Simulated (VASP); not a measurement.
```
BaO
1.0
    0.00000     2.79164     2.79164
    2.79164     0.00000     2.79164
    2.79164     2.79164     0.00000
Ba O
1 1
Direct
  0.00000   0.00000   0.00000
  0.50000   0.50000   0.50000
```

These are r2SCAN meta-GGA, VASP's PBE PAW potentials (set 64) (plane waves; VASP) values and carry that method's errors. Numerical set-up: 520 eV cut-off, 9×9×9 Γ-centred mesh, tetrahedra with Blöchl corrections, potentials Ba_sv O.

Unless said otherwise, spin-orbit coupling is left out, though it shifts the bands of the heavy elements here.

Task: Tabulate the total density of states (states/eV per cell) against energy (eV; zero at the valence-band maximum or, without a gap, the Fermi level).

Result: 
```tsv
E (eV)	DOS (states/eV)
-9.96	0.00
-9.24	0.00
-8.64	0.00
-8.04	0.00
-7.32	0.00
-6.60	0.00
-6.00	0.00
-5.40	0.00
-4.68	0.00
-3.96	0.00
-3.36	0.00
-2.76	0.00
-2.04	0.00
-1.32	4.36
-0.72	3.79
-0.12	0.89
0.60	0.00
1.32	0.00
1.92	0.00
2.52	0.04
3.24	0.36
3.96	0.62
4.56	1.49
5.16	1.17
5.88	1.17
```
Within 2 eV below the valence-band maximum the largest weight inside VASP's projection spheres is O p.

The compound is BaO in the rock salt structure. It was relaxed first.
